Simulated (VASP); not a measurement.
Computed with PBE GGA, VASP's PBE PAW potentials (set 64) (plane waves; VASP).

VASP input:

**INCAR**
```
EDIFF = 1E-6   # SCF stop (eV)
LREAL = .False.   # projection in real space or not
NSW = 50
SYSTEM = Y
EDIFFG = -0.01   # ionic stop
LWAVE = .False.
PREC = Accurate
ISMEAR = 1   # Methfessel-Paxton
SIGMA = 0.2
NELM = 100   # most electronic steps
ENCUT = 300   # plane-wave cut-off (eV)
IBRION = 2   # conjugate gradients
ALGO = Normal
ISPIN = 2   # spin-polarised
LASPH = .True.
LCHARG = .False.
GGA = PE   # PBE
ISIF = 3   # ions, shape and volume
LORBIT = 11   # lm-projected
LMAXMIX = 4   # l cut-off of mixed one-centre charges
```

### POSCAR
```
Y
1.0
  3.7070430000   0.0000000000   0.0000000000
 -1.8535220000   3.2103940000   0.0000000000
  0.0000000000   0.0000000000   5.9832210000
Y
2
Cartesian
 -0.0000021869   2.1402637368   1.4958052500
  1.8535231869   1.0701302632   4.4874157500
```

**KPOINTS**
```
K-points
0
G
12 12 7
0 0 0
```

POTCAR, in this order: Y_sv (PBE.64 set). Program: vasp_std. The INCAR's line for the spin-polarised start is left out here.

The resulting files:

OUTCAR:
```
 ion  position               nearest neighbor table
   1  0.333  0.667  0.250-   2 3.68   2 3.68   2 3.68   2 3.68   2 3.68   2 3.68
   2  0.667  0.333  0.750-   1 3.68   1 3.68   1 3.68   1 3.68   1 3.68   1 3.68
  LATTYP: Found a hexagonal cell.
 ALAT       =     3.7070430000
 C/A-ratio  =     1.6140144584
 Subroutine PRICEL returns:
 Original cell was already a primitive cell.
 Subroutine GETGRP returns: Found 24 space group operations
The static configuration has the point symmetry D_3d.
 The point group associated with its full space group is D_6h.
The dynamic configuration has the point symmetry D_3d.
The overall configuration has the point symmetry D_3d.
 Subroutine INISYM returns: Found 24 space group operations
 Subroutine IBZKPT returns following result:
 Found     76 irreducible k-points:

 Following reciprocal coordinates:
            Coordinates               Weight
  0.000000  0.000000  0.000000      1.000000
  0.083333 -0.000000  0.000000      6.000000
  0.166667  0.000000  0.000000      6.000000
  0.250000  0.000000  0.000000      6.000000
  0.333333  0.000000  0.000000      6.000000
  0.416667  0.000000  0.000000      6.000000
  0.500000  0.000000  0.000000      3.000000
  0.083333  0.083333  0.000000      6.000000
  0.166667  0.083333  0.000000     12.000000
  0.250000  0.083333  0.000000     12.000000
  0.333333  0.083333  0.000000     12.000000
  0.416667  0.083333  0.000000     12.000000
  0.166667  0.166667  0.000000      6.000000
  0.250000  0.166667  0.000000     12.000000
  0.333333  0.166667  0.000000     12.000000
  0.416667  0.166667  0.000000      6.000000
  0.250000  0.250000  0.000000      6.000000
  0.333333  0.250000  0.000000     12.000000
  0.333333  0.333333  0.000000      2.000000
  0.000000  0.000000  0.142857      2.000000
  0.083333 -0.000000  0.142857     12.000000
  0.166667  0.000000  0.142857     12.000000
  0.250000  0.000000  0.142857     12.000000
  0.333333  0.000000  0.142857     12.000000
  0.416667  0.000000  0.142857     12.000000
  0.500000  0.000000  0.142857      6.000000
  0.083333  0.083333  0.142857     12.000000
  0.166667  0.083333  0.142857     24.000000
  0.250000  0.083333  0.142857     24.000000
  0.333333  0.083333  0.142857     24.000000
  0.416667  0.083333  0.142857     24.000000
  0.166667  0.166667  0.142857     12.000000
  0.250000  0.166667  0.142857     24.000000
  0.333333  0.166667  0.142857     24.000000
  0.416667  0.166667  0.142857     12.000000
  0.250000  0.250000  0.142857     12.000000
  0.333333  0.250000  0.142857     24.000000
  0.333333  0.333333  0.142857      4.000000
  0.000000  0.000000  0.285714      2.000000
  0.083333 -0.000000  0.285714     12.000000
   k-points           NKPTS =     76   k-points in BZ     NKDIM =     76   number of bands    NBANDS=     16
   number of dos      NEDOS =    301   number of ions     NIONS =      2
   total plane-waves  NPLWV =  20736
   dimension x,y,z NGX =    24 NGY =   24 NGZ =   36
   dimension x,y,z NGXF=    48 NGYF=   48 NGZF=   72
   ions per type =               2
   PREC   = accura    normal or accurate (medium, high low for compatibility)
   ISTART =      0    job   : 0-new  1-cont  2-samecut
   ICHARG =      2    charge: 1-file 2-atom 10-const
   ISPIN  =      2    spin polarized calculation?
   LNONCOLLINEAR =      F non collinear calculations
   LSORBIT =      F    spin-orbit coupling
   INIWAV =      1    electr: 0-lowe 1-rand  2-diag
   ENCUT  =  300.0 eV  22.05 Ry    4.70 a.u.   5.24  5.24  8.45*2*pi/ulx,y,z
   NELM   =    100;   NELMIN=  2; NELMDL= -5     # of ELM steps
   EDIFF  = 0.1E-05   stopping-criterion for ELM
...
```

**OSZICAR**
```
...
DAV:   2    -0.130895880184E+02    0.13559E+01   -0.30402E+00  6072   0.120E+01    0.428E+00
DAV:   3    -0.127436477572E+02    0.34594E+00   -0.22716E+00  7712   0.769E+00    0.231E+00
DAV:   4    -0.127945159818E+02   -0.50868E-01   -0.19788E-01  6016   0.180E+00    0.148E+00
DAV:   5    -0.128284704961E+02   -0.33955E-01   -0.17061E-02  6960   0.754E-01    0.573E-01
DAV:   6    -0.128497691860E+02   -0.21299E-01   -0.36216E-02  8080   0.636E-01    0.473E-01
DAV:   7    -0.128580838493E+02   -0.83147E-02   -0.89967E-03  7368   0.406E-01    0.247E-01
DAV:   8    -0.128595466252E+02   -0.14628E-02   -0.35315E-03  7824   0.229E-01    0.144E-01
DAV:   9    -0.128596745624E+02   -0.12794E-03   -0.21200E-04  6608   0.683E-02    0.141E-01
DAV:  10    -0.128596272623E+02    0.47300E-04   -0.30668E-05  4776   0.203E-02    0.152E-01
DAV:  11    -0.128600589396E+02   -0.43168E-03   -0.36981E-03  4968   0.182E-01    0.800E-02
DAV:  12    -0.128600987067E+02   -0.39767E-04   -0.11468E-04  7088   0.425E-02    0.879E-02
DAV:  13    -0.128601402198E+02   -0.41513E-04   -0.12327E-04  5720   0.336E-02    0.543E-02
DAV:  14    -0.128602504161E+02   -0.11020E-03   -0.20237E-03  4960   0.134E-01    0.383E-02
DAV:  15    -0.128602537822E+02   -0.33660E-05   -0.33428E-05  7288   0.261E-02    0.327E-02
DAV:  16    -0.128602534421E+02    0.34012E-06   -0.24519E-06  4104   0.784E-03
   2 F= -.12860253E+02 E0= -.12858413E+02  d E =-.605743E-01  mag=     0.3738
       N       E                     dE             d eps       ncg     rms          rms(c)
DAV:   1    -0.128698036299E+02   -0.95498E-02   -0.20253E-01  6960   0.302E+00    0.664E-01
DAV:   2    -0.128621861396E+02    0.76175E-02   -0.24249E-02  6424   0.102E+00    0.315E-01
DAV:   3    -0.128602629638E+02    0.19232E-02   -0.17833E-02  7608   0.683E-01    0.209E-01
DAV:   4    -0.128605119491E+02   -0.24899E-03   -0.12102E-03  5752   0.179E-01    0.129E-01
DAV:   5    -0.128607081587E+02   -0.19621E-03   -0.65050E-05  6632   0.568E-02    0.723E-02
DAV:   6    -0.128609051463E+02   -0.19699E-03   -0.25510E-04  8104   0.556E-02    0.335E-02
DAV:   7    -0.128609458975E+02   -0.40751E-04   -0.38504E-05  6560   0.348E-02    0.121E-02
DAV:   8    -0.128609490770E+02   -0.31795E-05   -0.18858E-05  7696   0.160E-02    0.740E-03
DAV:   9    -0.128609491997E+02   -0.12266E-06   -0.85980E-07  3480   0.473E-03
   3 F= -.12860949E+02 E0= -.12859060E+02  d E =-.612701E-01  mag=     0.3568
       N       E                     dE             d eps       ncg     rms          rms(c)
DAV:   1    -0.128614965914E+02   -0.54751E-03   -0.11554E-02  6992   0.722E-01    0.161E-01
DAV:   2    -0.128610464673E+02    0.45012E-03   -0.13682E-03  6512   0.243E-01    0.774E-02
DAV:   3    -0.128609341515E+02    0.11232E-03   -0.10388E-03  7568   0.165E-01    0.510E-02
DAV:   4    -0.128609463657E+02   -0.12214E-04   -0.72275E-05  5792   0.442E-02    0.312E-02
DAV:   5    -0.128609571969E+02   -0.10831E-04   -0.42236E-06  5256   0.144E-02    0.174E-02
DAV:   6    -0.128609658350E+02   -0.86382E-05   -0.15287E-05  7456   0.144E-02    0.797E-03
DAV:   7    -0.128609668170E+02   -0.98198E-06   -0.13823E-06  3608   0.731E-03
   4 F= -.12860967E+02 E0= -.12859069E+02  d E =-.612877E-01  mag=     0.3502
       N       E                     dE             d eps       ncg     rms          rms(c)
DAV:   1    -0.128773756397E+02   -0.16410E-01   -0.75862E-01  4864   0.666E+00    0.682E-01
DAV:   2    -0.128685139174E+02    0.88617E-02   -0.23696E-02  6016   0.102E+00    0.366E-01
DAV:   3    -0.128647676321E+02    0.37463E-02   -0.82761E-03  6624   0.642E-01    0.308E-01
DAV:   4    -0.128646789659E+02    0.88666E-04   -0.50524E-04  6384   0.164E-01    0.191E-01
DAV:   5    -0.128647280663E+02   -0.49100E-04   -0.83743E-05  5832   0.434E-02    0.785E-02
DAV:   6    -0.128647389048E+02   -0.10838E-04   -0.10022E-04  6304   0.580E-02    0.609E-02
DAV:   7    -0.128647581294E+02   -0.19225E-04   -0.26615E-05  5184   0.203E-02    0.568E-02
DAV:   8    -0.128648138784E+02   -0.55749E-04   -0.24795E-04  5032   0.468E-02    0.431E-02
DAV:   9    -0.128648819358E+02   -0.68057E-04   -0.60415E-04  5016   0.725E-02    0.372E-02
DAV:  10    -0.128649442149E+02   -0.62279E-04   -0.13794E-03  4976   0.112E-01    0.256E-02
DAV:  11    -0.128649548252E+02   -0.10610E-04   -0.91675E-05  7800   0.333E-02    0.244E-02
DAV:  12    -0.128649611572E+02   -0.63320E-05   -0.57821E-05  4632   0.224E-02    0.183E-02
DAV:  13    -0.128649698620E+02   -0.87048E-05   -0.33613E-04  4984   0.550E-02    0.415E-03
DAV:  14    -0.128649715582E+02   -0.16961E-05   -0.68924E-05  6184   0.268E-02    0.399E-03
DAV:  15    -0.128649715940E+02   -0.35828E-07   -0.20977E-05  4216   0.139E-02    0.115E-03
DAV:  16    -0.128649716921E+02   -0.98129E-07   -0.13200E-05  3832   0.112E-02    0.284E-03
DAV:  17    -0.128649717199E+02   -0.27761E-07   -0.65662E-07  2864   0.310E-03
   5 F= -.12864972E+02 E0= -.12862746E+02  d E =-.400490E-02  mag=     0.0007
       N       E                     dE             d eps       ncg     rms          rms(c)
DAV:   1    -0.128714900536E+02   -0.65184E-02   -0.32025E-01  4872   0.433E+00    0.409E-01
DAV:   2    -0.128677701964E+02    0.37199E-02   -0.98138E-03  6008   0.664E-01    0.231E-01
DAV:   3    -0.128661372294E+02    0.16330E-02   -0.42620E-03  6728   0.465E-01    0.141E-01
DAV:   4    -0.128661551021E+02   -0.17873E-04   -0.13126E-04  5376   0.814E-02    0.601E-02
DAV:   5    -0.128661413014E+02    0.13801E-04   -0.51593E-05  6896   0.514E-02    0.124E-02
DAV:   6    -0.128661410639E+02    0.23744E-06   -0.16013E-06  3840   0.910E-03
   6 F= -.12866141E+02 E0= -.12864018E+02  d E =-.517425E-02  mag=     0.0005
       N       E                     dE             d eps       ncg     rms          rms(c)
DAV:   1    -0.128674161139E+02   -0.12748E-02   -0.68901E-02  4864   0.201E+00    0.189E-01
DAV:   2    -0.128666221437E+02    0.79397E-03   -0.21000E-03  5992   0.308E-01    0.107E-01
DAV:   3    -0.128662745046E+02    0.34764E-03   -0.91356E-04  6664   0.216E-01    0.650E-02
DAV:   4    -0.128662788027E+02   -0.42981E-05   -0.28481E-05  5488   0.379E-02    0.278E-02
DAV:   5    -0.128662764371E+02    0.23656E-05   -0.10843E-05  6856   0.236E-02    0.577E-03
DAV:   6    -0.128662763383E+02    0.98789E-07   -0.33653E-07  3272   0.423E-03
   7 F= -.12866276E+02 E0= -.12864200E+02  d E =-.530952E-02  mag=     0.0003
       N       E                     dE             d eps       ncg     rms          rms(c)
DAV:   1    -0.128711774494E+02   -0.49010E-02   -0.10032E-01  7248   0.211E+00    0.480E-01
DAV:   2    -0.128670600215E+02    0.41174E-02   -0.12379E-02  6536   0.726E-01    0.239E-01
DAV:   3    -0.128660356212E+02    0.10244E-02   -0.93824E-03  7592   0.488E-01    0.137E-01
DAV:   4    -0.128661914893E+02   -0.15587E-03   -0.74608E-04  6192   0.158E-01    0.678E-02
DAV:   5    -0.128663643265E+02   -0.17284E-03   -0.45538E-04  8432   0.775E-02    0.339E-02
DAV:   6    -0.128663619987E+02    0.23278E-05   -0.12278E-05  5664   0.182E-02    0.193E-02
DAV:   7    -0.128663624155E+02   -0.41677E-06   -0.73432E-07  3712   0.526E-03
   8 F= -.12866362E+02 E0= -.12864351E+02  d E =-.860772E-04  mag=     0.0002
       N       E                     dE             d eps       ncg     rms          rms(c)
DAV:   1    -0.128669201725E+02   -0.55817E-03   -0.11112E-02  7328   0.697E-01    0.160E-01
DAV:   2    -0.128664593350E+02    0.46084E-03   -0.13507E-03  6512   0.240E-01    0.791E-02
DAV:   3    -0.128663423552E+02    0.11698E-03   -0.10083E-03  7600   0.160E-01    0.448E-02
DAV:   4    -0.128663643428E+02   -0.21988E-04   -0.79367E-05  6112   0.508E-02    0.227E-02
DAV:   5    -0.128663893465E+02   -0.25004E-04   -0.60060E-05  8504   0.279E-02    0.126E-02
DAV:   6    -0.128663882357E+02    0.11109E-05   -0.24234E-06  4360   0.784E-03    0.673E-03
DAV:   7    -0.128663893498E+02   -0.11141E-05   -0.55019E-07  2520   0.596E-03    0.213E-03
DAV:   8    -0.128663897332E+02   -0.38340E-06   -0.14260E-07  2472   0.275E-03
   9 F= -.12866390E+02 E0= -.12864357E+02  d E =-.113395E-03  mag=     0.0001
```

**OUTCAR**
```
------------------------ aborting loop because EDIFF is reached ----------------------------------------
  FORCE on cell =-STRESS in cart. coord.  units (eV):
  Direction    XX          YY          ZZ          XY          YZ          ZX
  --------------------------------------------------------------------------------------
  Total       -0.0003434     -0.0003434     -0.0029752      0.0000000      0.0000000      0.0000000
  in kB       -0.0084071     -0.0084071     -0.0728460      0.0000000      0.0000000      0.0000000
  external PRESSURE =      -0.0298867 kB  Pullay stress =       0.0000000 kB
  volume of cell :       65.44
      direct lattice vectors                 reciprocal lattice vectors
     3.649764003  0.000000009 -0.000000000     0.273990318  0.158188398 -0.000000000
    -1.824882486  3.160788900  0.000000000    -0.000000001  0.316376712 -0.000000000
    -0.000000000  0.000000000  5.672312249     0.000000000 -0.000000000  0.176294949
 POSITION                                       TOTAL-FORCE (eV/Angst)
 -----------------------------------------------------------------------------------
     -0.00000      2.10719      1.41808         0.000000      0.000000      0.000000
      1.82488      1.05360      4.25423        -0.000000     -0.000000      0.000000
 -----------------------------------------------------------------------------------
    total drift:                                0.000218     -0.000126      0.000309
  FREE ENERGIE OF THE ION-ELECTRON SYSTEM (eV)
  ---------------------------------------------------
  free  energy   TOTEN  =       -12.8663897332 eV

  energy  without entropy=      -12.8602902995  energy(sigma->0) =      -12.86435659

 total charge

# of ion       s       p       d       f       tot
--------------------------------------------------
    1        2.280   6.223   0.921   0.006   9.430
    2        2.280   6.223   0.921   0.006   9.430
--------------------------------------------------
tot          4.559  12.447   1.842   0.013  18.860

 magnetization (x)

# of ion       s       p       d       f       tot
--------------------------------------------------
    1        0.000   0.000   0.000   0.000   0.000
    2        0.000   0.000   0.000   0.000   0.000
--------------------------------------------------
tot          0.000   0.000   0.000   0.000   0.000

 reached required accuracy - stopping structural energy minimisation
```
(Selected blocks of OUTCAR.)

### CONTCAR
```
Y
   1.00000000000000
     3.6497640029382028    0.0000000093874249   -0.0000000000000000
    -1.8248824856136521    3.1607889004891385    0.0000000000000000
    -0.0000000000000000    0.0000000000000000    5.6723122490839240
  Y
     2
Direct
     0.3333330000000032    0.6666669999999968    0.2500000000000000
     0.6666669999999968    0.3333330000000032    0.7500000000000000
```

At this cut-off the stress carries a Pulay error, which pulls relaxed volumes low. Energy and stress use the plane-wave basis of the starting cell. The run has a spin-polarised start.

The structure comes from a computed database's Y entry; how it stands against other phases isn't given here. This run relaxes it. Symmetry was kept, so distortions that lower it aren't found. The run is one of a series of settings (EDIFFG = -0.01, IBRION = 2, ISIF = 3, NSW = 50 against the base run), some of them coarse on purpose.
